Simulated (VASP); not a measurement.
# TaN (space group P-62m): computed properties

All values below come from PBE GGA with D3 dispersion (Becke-Johnson damping), VASP's PBE PAW potentials (set 64) (plane waves; VASP 6.6.1).

For TaN, the space group is P-62m (189), the cell is a = b = 5.1909 Å, c = 2.9074 Å, α = β = 90.00°, γ = 120.00° and the volume per atom is 11.31 Å³/atom. The density is 14.31 g/cm³.

```cif
data_N3Ta3
_chemical_formula_sum 'Ta3 N3'
_space_group_name_H-M_alt 'P-62m'
_space_group_IT_number 189
_space_group_name_Hall 'P -6 -2'
_cell_length_a 5.19086
_cell_length_b 5.19086
_cell_length_c 2.90742
_cell_angle_alpha 90.000
_cell_angle_beta 90.000
_cell_angle_gamma 120.000
loop_
_atom_site_label
_atom_site_type_symbol
_atom_site_symmetry_multiplicity
_atom_site_Wyckoff_symbol
_atom_site_fract_x
_atom_site_fract_y
_atom_site_fract_z
_atom_site_occupancy
Ta1 Ta 2 d 0.33333 0.66667 0.50000 1
Ta2 Ta 1 a 0.00000 0.00000 0.00000 1
N1 N 3 f 0.00000 0.39336 0.00000 1
```

The structure comes from a measured TaN entry (P-62m) of the Crystallography Open Database, whose conditions weren't checked. It was relaxed first. Symmetry was kept, so distortions that lower it aren't found.
